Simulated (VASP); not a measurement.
A convergence study with VASP on C (space group Fd-3m): one setting is varied, all else stays as given below, so the limit is that of these other settings. Each run relaxes cell and ions from the cell shown. The basis is that of the starting cell, so low cut-offs carry a Pulay error.

```
CELL_PARAMETERS angstrom
      0.00000     1.79242     1.79242
      1.79242     0.00000     1.79242
      1.79242     1.79242     0.00000
ATOMIC_POSITIONS crystal
  C  0.00000 0.00000 0.00000
  C  0.25000 0.25000 0.25000
```

The numbers are results of PBE GGA, VASP's PBE PAW potentials (set 64) (plane waves; VASP 6.6.1), not measurements. The tightest run used: 800 eV cut-off, 12×12×12 Γ-centred mesh, Fermi-Dirac smearing of 0.010 eV, potentials C.

Gaps are read on the run's mesh, which can miss a band edge.

Problem. The settings run are ENCUT = 200; ENCUT = 240; ENCUT = 280; ENCUT = 340; ENCUT = 400; ENCUT = 480; ENCUT = 600; ENCUT = 800. From which on does the relaxed volume stay within 0.05 Å³/atom of the tightest run?

Solution. From ENCUT = 400 on: it is off by 0.040 there and by no more than 0.05 in any finer run, while ENCUT = 340 is off by 0.131.
| setting | relaxed volume (Å³/atom) | E (eV/atom) | gap on the mesh (eV) | plane waves | difference judged (Å³/atom) |
|---|---|---|---|---|---|
| ENCUT = 200 | 4.839 | -9.2766 | 3.826 | 80 | 0.857 |
| ENCUT = 240 | 5.173 | -9.3153 | 4.505 | 113 | 0.522 |
| ENCUT = 280 | 5.394 | -9.2208 | 4.244 | 130 | 0.302 |
| ENCUT = 340 | 5.565 | -9.1251 | 4.212 | 174 | 0.131 |
| ENCUT = 400 | 5.655 | -9.0988 | 4.138 | 222 | 0.040 |
| ENCUT = 480 | 5.704 | -9.0935 | 4.140 | 290 | 0.008 |
| ENCUT = 600 | 5.695 | -9.0955 | 4.145 | 397 | 0.001 |
| ENCUT = 800 | 5.695 | -9.0998 | 4.146 | 609 | 0.000 |

Left out are rungs that failed or repeat a setting and relaxations that didn't move; long series are thinned to 24 rows.

The structure is a typed C crystal (space group no. 227).
